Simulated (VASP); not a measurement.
# Lattice of P across functionals and dispersion corrections, part 2 of 3

How close do the usual functionals, with and without dispersion, come to the cell of P? LASPH is on for some levels and off for others; the table marks which. The start is a cell from a database of measured crystal structures.

VASP 6.6.1, plane waves and PAW; the level of theory is named at each step.

So far. Step 2 (Relaxation with PBE): It ends with a largest force of 0.004 eV/Å and a pressure of -0.02 GPa. The volume lies +11.1 % from that of the database's start. The conventional cell has a = 3.312, b = 11.207 and c = 4.559 Å.

### 3. Relaxation with LDA

This step: LDA; plane waves and PAW (P) (VASP 6.6.1).

LDA, the lowest rung, knows the local density alone.

INCAR reads:

```
SYSTEM = P
PREC = Accurate
ENCUT = 520
EDIFF = 1E-06
NELM = 100
ISMEAR = -1
SIGMA = 0.05
LREAL = .FALSE.
ALGO = Normal
GGA = CA
NBANDS = 16
LORBIT = 11
LWAVE = .FALSE.
LCHARG = .FALSE.
KPAR = 2
IBRION = 2
NSW = 60
ISIF = 3
EDIFFG = -0.01
```

POSCAR reads:

```
P
1.0
    3.3164000000      0.0000000000      0.0000000000
    0.0000000000      0.0000000000      4.3793000000
    1.6582000000     -5.2420000000      0.0000000000
P
4
Direct
    0.1016200000      0.0806800000      0.7967600000
    0.3983800000      0.5806800000      0.2032400000
    0.8983800000      0.9193200000      0.2032400000
    0.6016200000      0.4193200000      0.7967600000
```

KPOINTS reads:

```
Automatic mesh
0
Gamma
7 5 7
0 0 0
```

PAW data sets: P (PBE family, release 64).

The run is started by

```sh
$ mpirun -np 2 vasp_std
```

Output:

```text
[banner, memory and clock lines left out]
running    2 mpi-ranks, on    1 nodes
 distrk:  each k-point on    1 cores,    2 groups
 distr:  one band on    1 cores,    1 groups

 POSCAR found type information on POSCAR P
 POSCAR found :  1 types and       4 ions
|                                                                             |
|               ----> ADVICE to this user running VASP <----                  |
|                                                                             |
|     You enforced a specific xc type in the INCAR file but a different       |
|     [... a line on the potential file left out ...]
|     I HOPE YOU KNOW WHAT YOU ARE DOING!                                     |
|                                                                             |

 LDA part: xc-table for (Slater(with rela. corr.)+CA(PZ))
 , standard interpolation
 POSCAR, INCAR and KPOINTS ok, starting setup
 FFT: planning ... GRIDC
 FFT: planning ... GRID_SOFT
 FFT: planning ... GRID
 WAVECAR not read
 entering main loop
       N       E                     dE             d eps       ncg     rms          rms(c)
DAV:   1     0.567510814916E+02    0.56751E+02   -0.84344E+03  1536   0.106E+03
DAV:   2    -0.207947914338E+02   -0.77546E+02   -0.74592E+02  2080   0.157E+02
DAV:   3    -0.242505182474E+02   -0.34557E+01   -0.34407E+01  2128   0.365E+01
DAV:   4    -0.242855163688E+02   -0.34998E-01   -0.34989E-01  1896   0.438E+00
DAV:   5    -0.242861812735E+02   -0.66490E-03   -0.66488E-03  2128   0.559E-01    0.869E+00
DAV:   6    -0.241229115230E+02    0.16327E+00   -0.89877E-02  1792   0.156E+00    0.508E+00
DAV:   7    -0.240541672209E+02    0.68744E-01   -0.14163E-01  1960   0.198E+00    0.316E-01
DAV:   8    -0.240533268245E+02    0.84040E-03   -0.11392E-02  1696   0.649E-01    0.997E-02
DAV:   9    -0.240533434688E+02   -0.16644E-04   -0.39638E-04  2112   0.131E-01    0.453E-02
DAV:  10    -0.240533395710E+02    0.38978E-05   -0.42769E-05  1848   0.360E-02    0.181E-02
DAV:  11    -0.240533396346E+02   -0.63611E-07   -0.25790E-06  1824   0.110E-02
   1 F= -.24053340E+02 E0= -.24052146E+02  d E =-.240533E+02
 curvature:   0.00 expect dE= 0.000E+00 dE for cont linesearch  0.000E+00
 trial: gam= 0.00000 g(F)=  0.217E-03 g(S)=  0.323E-01 ort = 0.000E+00 (trialstep = 0.100E+01)
 search vector abs. value=  0.325E-01
 bond charge predicted
       N       E                     dE             d eps       ncg     rms          rms(c)
DAV:   1    -0.240996730629E+02   -0.46333E-01   -0.10096E+00  1960   0.530E+00    0.112E+00
DAV:   2    -0.240742161953E+02    0.25457E-01   -0.47274E-02  1760   0.122E+00    0.577E-01
DAV:   3    -0.240637266060E+02    0.10490E-01   -0.23438E-02  1832   0.741E-01    0.132E-01
DAV:   4    -0.240636454677E+02    0.81138E-04   -0.54669E-04  1992   0.148E-01    0.831E-02
DAV:   5    -0.240636011991E+02    0.44269E-04   -0.20675E-05  1960   0.308E-02    0.225E-02
DAV:   6    -0.240635976366E+02    0.35624E-05   -0.29155E-06  1752   0.958E-03    0.521E-03
DAV:   7    -0.240635976176E+02    0.19050E-07   -0.17380E-07   984   0.279E-03
   2 F= -.24063598E+02 E0= -.24062269E+02  d E =-.102580E-01
[... from here on, the cycles between the ionic steps are left out ...]
   3 F= -.24065357E+02 E0= -.24064070E+02  d E =-.120174E-01
   4 F= -.24073106E+02 E0= -.24071801E+02  d E =-.774925E-02
   5 F= -.24080887E+02 E0= -.24079824E+02  d E =-.155299E-01
   6 F= -.24086575E+02 E0= -.24085595E+02  d E =-.568797E-02
   7 F= -.24094982E+02 E0= -.24093882E+02  d E =-.140951E-01
   8 F= -.24095844E+02 E0= -.24094531E+02  d E =-.149570E-01
   9 F= -.24097528E+02 E0= -.24096184E+02  d E =-.168396E-02
  10 F= -.24097638E+02 E0= -.24096311E+02  d E =-.179403E-02
  11 F= -.24097820E+02 E0= -.24096523E+02  d E =-.182313E-03
  12 F= -.24097872E+02 E0= -.24096597E+02  d E =-.234283E-03
  13 F= -.24097964E+02 E0= -.24096686E+02  d E =-.918049E-04
  14 F= -.24097992E+02 E0= -.24096711E+02  d E =-.119337E-03
 curvature:  -1.45 expect dE=-0.195E-03 dE for cont linesearch -0.373E-11
 trial: gam= 1.04645 g(F)=  0.155E-04 g(S)=  0.119E-03 ort = 0.221E-07 (trialstep = 0.656E+00)
 search vector abs. value=  0.343E-03
 bond charge predicted
       N       E                     dE             d eps       ncg     rms          rms(c)
DAV:   1    -0.240980871243E+02   -0.95182E-04   -0.45465E-03  1568   0.349E-01    0.391E-02
DAV:   2    -0.240980686664E+02    0.18458E-04   -0.25958E-04  2112   0.103E-01    0.215E-02
DAV:   3    -0.240980497757E+02    0.18891E-04   -0.33276E-05  1824   0.326E-02    0.434E-03
DAV:   4    -0.240980497098E+02    0.65906E-07   -0.42078E-06  1856   0.125E-02
  15 F= -.24098050E+02 E0= -.24096763E+02  d E =-.581653E-04
 trial-energy change:   -0.000058  1 .order   -0.000059   -0.000088   -0.000030
 step:   1.0014(harm=  1.0014)  dis= 0.00108  next Energy=   -24.098059 (dE=-0.673E-04)
 reached required accuracy - stopping structural energy minimisation
```

Wall time 81 s (2 MPI ranks of Intel Xeon 6975P-C (Granite Rapids), shared host); peak memory 0.35 GiB.

From OUTCAR (step 3):

```text
 Found     48 irreducible k-points:

   NELECT =      20.0000    total number of electrons

 E-fermi :   7.3218

 k-point     1 :       0.0000    0.0000    0.0000
  band No.  band energies     occupation
    ...
      6       3.1869      2.00000
      7       3.2419      2.00000
      8       4.4793      2.00000
      9       4.6371      2.00000
     10       6.0488      2.00000
     11       8.4488      0.00000
     12       8.5183      0.00000
     13       9.1937      0.00000
     14      10.8626      0.00000
     15      12.8606      0.00000
    ...

 k-point     2 :       0.1429    0.0000    0.0000
  band No.  band energies     occupation
    ...
      6       2.3869      2.00000
      7       2.4264      2.00000
      8       4.5770      2.00000
      9       4.5843      2.00000
     10       6.3073      2.00000
     11       8.7032      0.00000
     12       9.7602      0.00000
     13      10.0350      0.00000
     14      10.6619      0.00000
     15      11.5433      0.00000
    ...

  Total       -0.0313040     -0.0046825     -0.0210947      0.0000000      0.0000000      0.0000000
  in kB       -0.7186219     -0.1074923     -0.4842552      0.0000000      0.0000000      0.0000000
  external PRESSURE =      -0.4367898 kB  Pullay stress =       0.0000000 kB

  energy-cutoff  :      520.00
  volume of cell :       69.79
      direct lattice vectors                 reciprocal lattice vectors
     3.328081024  0.000000000  0.000000000     0.300473454  0.098029853  0.000000000
     0.000000000 -0.000000000  4.111538633     0.000000000 -0.000000000  0.243217951
     1.664040512 -5.100487068 -0.000000000     0.000000000 -0.196059707 -0.000000000

 POSITION                                       TOTAL-FORCE (eV/Angst)
 -----------------------------------------------------------------------------------
      1.66404     -4.01587      0.28978         0.000000     -0.001312     -0.000845
      1.66404     -1.08462      2.34554         0.000000      0.001312     -0.000845
      3.32808     -1.08462      3.82176         0.000000      0.001312      0.000845
      3.32808     -4.01587      1.76599         0.000000     -0.001312      0.000845
 -----------------------------------------------------------------------------------
    total drift:                               -0.000000     -0.000000     -0.000000

  FREE ENERGIE OF THE ION-ELECTRON SYSTEM (eV)
  ---------------------------------------------------
  free  energy   TOTEN  =       -24.0980497098 eV

  energy  without entropy=      -24.0954770265  energy(sigma->0) =      -24.09676337

 total charge
# of ion       s       p       d       tot
------------------------------------------
    1        1.079   1.366   0.000   2.445
    2        1.079   1.366   0.000   2.445
    3        1.079   1.366   0.000   2.445
    4        1.079   1.366   0.000   2.445
--------------------------------------------------
tot          4.318   5.464   0.000   9.782

[... 9 parts as in an earlier step ...]

[... 5 further parts left out ...]
```

CONTCAR:

```
P
   1.00000000000000
     3.3280810235151996    0.0000000000000000    0.0000000000000000
     0.0000000000000000   -0.0000000000000000    4.1115386325812819
     1.6640405117575998   -5.1004870680960934   -0.0000000000000001
  P
     4
Direct
     0.1063249835607317    0.0704785560736017    0.7873500328785296
     0.3936750164392683    0.5704785560736019    0.2126499671214705
     0.8936750164392683    0.9295214439263981    0.2126499671214705
     0.6063249835607317    0.4295214439263983    0.7873500328785296
```

The bonds form layers, held to each other by dispersion, which LDA lacks; its overbinding stands in for it by accident. The gap is under twice the smearing width, so the edge states are partly filled and the run can't tell a small gap from a semimetal. The PAW data sets were made with PBE, though LDA sets exist; this is a small mismatch.

The steps of the relaxation:

```csv
step,energy less that of the first step (eV),largest force (eV/Å),pressure (GPa),volume (Å³)
1,0.0000,0.0335,-1.93,76.13
2,-0.0103,0.2944,0.86,73.63
3,-0.0120,0.2177,0.05,74.31
4,-0.0198,0.1420,0.01,73.68
5,-0.0275,0.1060,-0.11,72.18
6,-0.0332,0.0697,-0.09,71.68
7,-0.0416,0.0592,0.01,70.38
8,-0.0425,0.1025,0.08,69.81
9,-0.0442,0.0336,0.02,69.67
10,-0.0443,0.0194,0.03,69.70
11,-0.0445,0.0097,0.04,69.72
12,-0.0445,0.0211,0.04,69.73
13,-0.0446,0.0124,-0.04,69.79
14,-0.0447,0.0090,-0.12,69.84
15,-0.0447,0.0016,-0.04,69.79
```

| conventional cell, symmetrised | before | after | change |
| --- | --- | --- | --- |
| a (Å) | 3.316 | 3.328 | +0.4 % |
| b (Å) | 10.484 | 10.201 | -2.7 % |
| c (Å) | 4.379 | 4.112 | -6.1 % |
| volume (Å³/atom) | 19.03 | 17.45 | -8.3 % |

The atoms that moved most (Å, as changes of fractional coordinates times the final cell):

| atom | dx | dy | dz | length |
| --- | --- | --- | --- | --- |
| P3 | 0.000 | -0.048 | 0.042 | 0.064 |
| P1 | 0.000 | 0.048 | -0.042 | 0.064 |
| P2 | 0.000 | -0.048 | -0.042 | 0.064 |
| P4 | 0.000 | 0.048 | 0.042 | 0.064 |

The relaxed structure:

```xyz
4
Lattice="3.3281 0.0000 0.0000 0.0000 0.0000 4.1115 1.6640 -5.1005 0.0000" Properties=species:S:1:pos:R:3 pbc="T T T"
P     1.6640   -4.0159    0.2898
P     1.6640   -1.0846    2.3455
P     3.3281   -1.0846    3.8218
P     3.3281   -4.0159    1.7660
```

Numbers from this step:

```
free energy (TOTEN)             : -24.10 eV
energy at zero smearing         : -24.10 eV
Fermi energy                    : 7.322 eV
pressure                        : -0.04368 GPa
valence top at k                : 0, 0.4, 0
conduction bottom at k          : -0.1429, 0, 0.4286
least direct gap at k           : -0.1429, 0, 0.4286
SCF cycles over all ionic steps : 87
gap on the k-mesh               : 0.06700 eV
least direct gap on the k-mesh  : 0.2476 eV
```

It ends at 17.45 Å³/atom, -8.3 % from the start, with -0.04 GPa left. The conventional cell has a = 3.328, b = 10.201 and c = 4.112 Å.

### 4. Relaxation with r2SCAN

This step: r2SCAN; plane waves and PAW (P) (VASP 6.6.1).

r2SCAN adds the kinetic-energy density, costs more than a GGA and is run with LASPH.

INCAR: that of step 3 with these lines changed.

```diff
@@ -9,3 +9,4 @@
 ALGO = Normal
-GGA = CA
+METAGGA = R2SCAN
+LASPH = .TRUE.
 NBANDS = 16
```

POSCAR is that of step 3.

KPOINTS is that of step 3.

The run is started by

```sh
$ mpirun -np 2 vasp_std
```

Output:

```text
[banner, memory and clock lines left out]
running    2 mpi-ranks, on    1 nodes
[...]
[... a notice as in an earlier step ...]

 LDA part: xc-table for (None), standard interpolation
 POSCAR, INCAR and KPOINTS ok, starting setup
[...]
entering main loop
       N       E                     dE             d eps       ncg     rms          rms(c)
DAV:   1     0.427812843348E+02    0.42781E+02   -0.86800E+03  1536   0.110E+03
DAV:   2    -0.362702264251E+02   -0.79052E+02   -0.76012E+02  2080   0.162E+02
DAV:   3    -0.396619395818E+02   -0.33917E+01   -0.33771E+01  2112   0.366E+01
DAV:   4    -0.396946601627E+02   -0.32721E-01   -0.32713E-01  1904   0.427E+00
[...]
DAV:  11    -0.358698393387E+02   -0.18069E-04   -0.31566E-05  1856   0.519E-02    0.119E-02
DAV:  12    -0.358698405549E+02   -0.12162E-05   -0.90062E-07  1512   0.689E-03    0.326E-03
DAV:  13    -0.358698413589E+02   -0.80404E-06   -0.31110E-07   976   0.392E-03
   1 F= -.35869841E+02 E0= -.35869137E+02  d E =-.358698E+02
[... from here on, the cycles between the ionic steps are left out ...]
   2 F= -.35882150E+02 E0= -.35881500E+02  d E =-.123082E-01
   3 F= -.35883086E+02 E0= -.35882444E+02  d E =-.132448E-01
   4 F= -.35892359E+02 E0= -.35891941E+02  d E =-.927278E-02
   5 F= -.35904543E+02 E0= -.35904443E+02  d E =-.214569E-01
   6 F= -.35913110E+02 E0= -.35913027E+02  d E =-.856650E-02
   7 F= -.35914267E+02 E0= -.35914192E+02  d E =-.972395E-02
   8 F= -.35914898E+02 E0= -.35914825E+02  d E =-.631219E-03
   9 F= -.35914904E+02 E0= -.35914831E+02  d E =-.637285E-03
  10 F= -.35915469E+02 E0= -.35915401E+02  d E =-.564290E-03
  11 F= -.35916111E+02 E0= -.35916051E+02  d E =-.120687E-02
  12 F= -.35916115E+02 E0= -.35916056E+02  d E =-.121101E-02
  13 F= -.35916114E+02 E0= -.35916055E+02  d E =-.121002E-02
  14 F= -.35916115E+02 E0= -.35916056E+02  d E =-.121048E-02
  15 F= -.35916099E+02 E0= -.35916045E+02  d E =0.155763E-04
  16 F= -.35916136E+02 E0= -.35916079E+02  d E =-.209574E-04
[...]
reached required accuracy - stopping structural energy minimisation
```

Elapsed: 7 min, on 2 MPI ranks; peak memory 0.42 GiB; 13 min of CPU time.

From OUTCAR (step 4):

```text
  Total       -0.0145454      0.0177638      0.0078012      0.0000000      0.0000000      0.0000000
  in kB       -0.2831062      0.3457475      0.1518403      0.0000000      0.0000000      0.0000000
  external PRESSURE =       0.0714939 kB  Pullay stress =       0.0000000 kB

 POSITION                                       TOTAL-FORCE (eV/Angst)
 -----------------------------------------------------------------------------------
      1.64868     -4.44677      0.40415         0.000000      0.000839      0.002464
      1.64868     -1.04639      2.67646        -0.000000     -0.000839      0.002464
      3.29736     -1.04639      4.14048        -0.000000     -0.000839     -0.002464
      3.29736     -4.44677      1.86816         0.000000      0.000839     -0.002464
 -----------------------------------------------------------------------------------
    total drift:                               -0.000000      0.000000      0.000000

  FREE ENERGIE OF THE ION-ELECTRON SYSTEM (eV)
  ---------------------------------------------------
  free  energy   TOTEN  =       -35.9161357375 eV

  energy  without entropy=      -35.9160217214  energy(sigma->0) =      -35.91607873

[... 2 parts as in an earlier step ...]

[... 2 further parts left out ...]
[key lines of the parts left out:]
E-fermi :   5.8675
```

The bonds form layers, held to each other by dispersion, which r2SCAN holds only at short range, so the spacing between them may come out too wide. The PAW data sets were made with PBE, which is usual practice but a small mismatch for other functionals.

Relaxation path:

```
step  energy less that of the first step (eV)  largest force (eV/Å)  pressure (GPa)  volume (Å³)
   1                                   0.0000                0.2979            0.36        76.13
   2                                  -0.0123                0.1510            0.76        76.60
   3                                  -0.0132                0.1906            0.91        76.76
   4                                  -0.0225                0.1543            0.52        77.69
   5                                  -0.0347                0.0331           -0.50        80.53
   6                                  -0.0433                0.0217            0.00        81.08
   7                                  -0.0444                0.0269            0.25        81.35
   8                                  -0.0451                0.0388           -0.06        81.79
   9                                  -0.0451                0.0436           -0.10        81.84
  10                                  -0.0456                0.0349           -0.08        81.97
  11                                  -0.0463                0.0149           -0.03        82.30
  12                                  -0.0463                0.0134           -0.02        82.32
  13                                  -0.0463                0.0123           -0.02        82.35
  14                                  -0.0463                0.0129           -0.02        82.33
  15                                  -0.0463                0.0211            0.03        82.30
  16                                  -0.0463                0.0026            0.01        82.32
```

```csv
"conventional cell, symmetrised",before,after,change
a (Å),3.316,3.297,-0.6 %
b (Å),10.484,10.986,+4.8 %
c (Å),4.379,4.545,+3.8 %
volume (Å³/atom),19.03,20.58,+8.1 %
```

The atoms that moved most (Å, as changes of fractional coordinates times the final cell):

| atom | dx | dy | dz | length |
| --- | --- | --- | --- | --- |
| P2 | 0.000 | 0.070 | 0.037 | 0.079 |
| P3 | 0.000 | 0.070 | -0.037 | 0.079 |
| P1 | 0.000 | -0.070 | 0.037 | 0.079 |
| P4 | 0.000 | -0.070 | -0.037 | 0.079 |

The relaxed structure:

```xyz
4
Lattice="3.2974 0.0000 0.0000 0.0000 0.0000 4.5446 1.6487 -5.4932 0.0000" Properties=species:S:1:pos:R:3 pbc="T T T"
P     1.6487   -4.4468    0.4041
P     1.6487   -1.0464    2.6765
P     3.2974   -1.0464    4.1405
P     3.2974   -4.4468    1.8682
```

It ends at 20.58 Å³/atom, +8.1 % from the start, with 0.01 GPa left. The conventional cell has a = 3.297, b = 10.986 and c = 4.545 Å.

[end of part 2 of 3]

[Lines on the potential files, build, host, timing and source positions are cut from VASP's logs without a mark.]

[Logs are printed without paths, hosts, clocks, repeated set-up lines and the standing remarks that a program may print on its own settings, such as how far it seeks lower states.]

[Hosts, paths, dates, database ids (printed as entryN), source tags and the programs' standing remarks are cut or masked in the printed files.]

[A measured line is paired with the nearest computed mode of its activity, which favours agreement.]

[In band tables of VASP the shares of atoms and orbitals are scaled to a sum of 1 inside the atoms' spheres.]
